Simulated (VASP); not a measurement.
Method: optB88-vdW, VASP's PBE PAW potentials (set 64) (plane waves; VASP 6.6.1).

A VASP calculation is set up with these files.

### POSCAR
```
VN
1
   -0.0000000000     2.0589705206     2.0589705206
    2.0589705206    -0.0000000000     2.0589705206
    2.0589705206     2.0589705206     0.0000000000
V N
1 1
Direct
  0.0000000000   0.0000000000   0.0000000000
  0.5000000000   0.5000000000   0.5000000000
```

File KPOINTS:
```
k-points along high-symmetry lines
15
Line-mode
Reciprocal
  0.000000   0.000000   0.000000 ! GAMMA
  0.500000   0.000000   0.500000 ! X

  0.500000   0.000000   0.500000 ! X
  0.625000   0.250000   0.625000 ! U

  0.375000   0.375000   0.750000 ! K
  0.000000   0.000000   0.000000 ! GAMMA

  0.000000   0.000000   0.000000 ! GAMMA
  0.500000   0.500000   0.500000 ! L

  0.500000   0.500000   0.500000 ! L
  0.500000   0.250000   0.750000 ! W

  0.500000   0.250000   0.750000 ! W
  0.500000   0.000000   0.500000 ! X
```

**INCAR**
```
! general
SYSTEM   = VN
PREC     = Accurate
ENCUT    = 520
LREAL    = .False.
LASPH    = .True.
ICHARG   = 11

! electronic loop
EDIFF    = 1E-7
NELM     = 100
ALGO     = Normal
LMAXMIX  = 4

! smearing
ISMEAR   = 0
SIGMA    = 0.05

! functional
GGA      = BO
LUSE_VDW = .True.
AGGAC    = 0.0
PARAM1   = 0.1833333333
PARAM2   = 0.22

! output
LWAVE    = .False.
LCHARG   = .False.
LORBIT   = 11
```

POTCAR, in this order: V_sv N (PBE.64 set). Program: vasp_std. Read from the step before: CHGCAR.

The run wrote:

OSZICAR:
```
       N       E                     dE             d eps       ncg     rms          rms(c)
DAV:   1     0.144522634201E+03    0.14452E+03   -0.10387E+04  2340   0.160E+03
DAV:   2    -0.760564590534E+01   -0.15213E+03   -0.14691E+03  2545   0.413E+02
DAV:   3    -0.129859107176E+02   -0.53803E+01   -0.52381E+01  2511   0.802E+01
DAV:   4    -0.130513144819E+02   -0.65404E-01   -0.65153E-01  2460   0.855E+00
DAV:   5    -0.130520669644E+02   -0.75248E-03   -0.75246E-03  2504   0.863E-01
DAV:   6    -0.130520790725E+02   -0.12108E-04   -0.12109E-04  2521   0.103E-01
DAV:   7    -0.130520794157E+02   -0.34318E-06   -0.34308E-06  2396   0.141E-02
DAV:   8    -0.130520794300E+02   -0.14248E-07   -0.13476E-07  1513   0.234E-03
   1 F= -.13052079E+02 E0= -.13050795E+02  d E =-.256809E-02
```

### OUTCAR
```
 val. band max:       11.3308198753   @ k =   0.1071   0.0000   0.1071

 cond. band min:      11.3784038245   @ k =   0.0000   0.0000   0.0000



 k-point     1 :       0.0000    0.0000    0.0000
  band No.  band energies     occupation
      1     -53.4747      2.00000
      2     -27.2185      2.00000
      3     -27.2185      2.00000
      4     -27.2185      2.00000
      5      -6.0352      2.00000
      6       9.6011      2.00000
      7       9.6011      2.00000
      8       9.6011      2.00000
      9      10.2879      2.00000
     10      10.2879      2.00000
     11      10.2879      2.00000
     12      11.3784      0.30453
     13      11.3784      0.30444

 k-point     2 :       0.0357    0.0000    0.0357
  band No.  band energies     occupation
      1     -53.4735      2.00000
      2     -27.2247      2.00000
      3     -27.2207      2.00000
      4     -27.2206      2.00000
      5      -6.0007      2.00000
      6       9.1976      2.00000
      7       9.4196      2.00000
      8       9.4196      2.00000
      9      10.2540      2.00000
     10      10.5007      2.00000
     11      10.5008      2.00000
     12      11.3896      0.17870
     13      11.7488      0.00000

 k-point     3 :       0.0714    0.0000    0.0714
  band No.  band energies     occupation
      1     -53.4699      2.00000
      2     -27.2423      2.00000
      3     -27.2267      2.00000
      4     -27.2267      2.00000
      5      -5.8991      2.00000
      6       8.4254      2.00000
      7       9.1135      2.00000
      8       9.1135      2.00000
      9      10.1554      2.00000
     10      10.8979      2.00000
     11      10.8979      2.00000
     12      11.4229      0.02225
     13      12.4209      0.00000

 k-point     4 :       0.1071    0.0000    0.1071
  band No.  band energies     occupation
      1     -53.4640      2.00000
      2     -27.2702      2.00000
      3     -27.2364      2.00000
      4     -27.2364      2.00000
...
```

The density is held fixed in this step, so its total energy and stress have no physical meaning.

The compound is VN in the rock salt structure, which distorts at low temperature. It was relaxed first. The run is not spin-polarised, so no magnetic state was tried. VASP warned that the highest band is occupied, so more bands are needed.
